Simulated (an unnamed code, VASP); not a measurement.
**AlCl in VASP and in the unnamed code**

The input INCAR:

```
PREC = Accurate
ENCUT = 600
EDIFF = 1E-6
ISMEAR = -1
SIGMA = 0.05
LREAL = False
LASPH = True
NELM = 80
ALGO = Normal
ISIF = 3
LWAVE = False
LCHARG = False
GGA = RP
IBRION = 2
NSW = 40
EDIFFG = -0.005
```

File KPOINTS:

```
Automatic mesh
0
Gamma
  8 8 8
```

File POSCAR:

```
AlCl
1.0
    0.0000000000      2.8486347600      2.8486347600
    2.8486347600      0.0000000000      2.8486347600
    2.8486347600      2.8486347600      0.0000000000
Al Cl
1 1
Direct
    0.5000000000      0.5000000000      0.5000000000
    0.0000000000      0.0000000000      0.0000000000
```

Contents of input.yaml:

```yaml
crystal:
  lattice:
    - [0.0, 2.84863476, 2.84863476]
    - [2.84863476, 0.0, 2.84863476]
    - [2.84863476, 2.84863476, 0.0]
  atoms:
    - { symbol: Al, position: [0.5, 0.5, 0.5] }
    - { symbol: Cl, position: [0.0, 0.0, 0.0] }
hamiltonian:
  xc: rpbe
  pseudopotentials: { kind: paw }
kpoints:
  mp_grid: { grid: [8, 8, 8] }
scf:
  occupations: { method: fermi_dirac, width: 0.05 }
output:
  forces: true
  stress: true
  eigenvalues: true
  write_density: true
  write_potential: true
  elf: true
  volumetric_format: npy
relax:
  f_tol: 0.01
  max_steps: 40
  cell: { stress_tol: 0.05 }
```

The cell was built by a generator and needn't be a form met in nature.

Alike in both runs: task relaxation of cell and atoms; functional RPBE; k mesh 8 × 8 × 8; occupations fermi-dirac, width 0.05 eV; no spin polarisation.

```csv
,VASP,unnamed code
version,VASP 6.6.1,unnamed code
potentials or method,"VASP PAW PBE potentials, release 64 (Al, Cl)",unnamed-code PAW
plane-wave cutoff (eV),600,420
valence electrons in the cell,10,10
```

The unnamed code gave:

| Item | Value |
| --- | --- |
| gap on the k mesh at the Fermi level, each at its own relaxed structure (eV) | 1.03 |
| relaxed volume (Å³/atom) | 30.25 |
| relaxed cell length with the largest relative difference (Å) | 4.406 |
| energy change over the relaxation (meV/atom) | -134 |

Q: Estimate VASP's values.

A: gap on the k mesh at the Fermi level, each at its own relaxed structure (eV): 1.04; relaxed volume (Å³/atom): 30.27; relaxed cell length with the largest relative difference (Å): 4.407; energy change over the relaxation (meV/atom): -132.

Caveats: the volume moved by over 15 %; the PAW data sets were made with another functional, which shifts forces and pressure a little (VASP); the plane-wave basis is chosen anew once the cell has moved, so the energies of steps on either side of that aren't comparable (unnamed code); the PAW data sets come from PBE, with cores solved anew for the run's functional, which leaves a small shift of forces and pressure (unnamed code). RPBE gaps usually lie below the measured ones, often by a third to a half. A k mesh can miss the band edges.

Run times:

|  | VASP | unnamed code |
| --- | --- | --- |
| wall time | not given | 4.2 s |
| run on | 1 core | 2 threads |
| processor | Intel Xeon 6975P-C (Granite Rapids) | Arm Neoverse V1 |
| launch command | `mpirun -np 1 vasp_std > vasp.out` | `dft run input.yaml --threads 2 --pin off --max-ram 5632MiB --backend cpu --events-out ev --progress --plain --runs-dir out` |

Each time is that of a single run on a host shared with other jobs, which can slow it. The unnamed code's time covers its whole relaxation, of 6 steps. The unnamed code was a development build. These times show the scale of the cost.
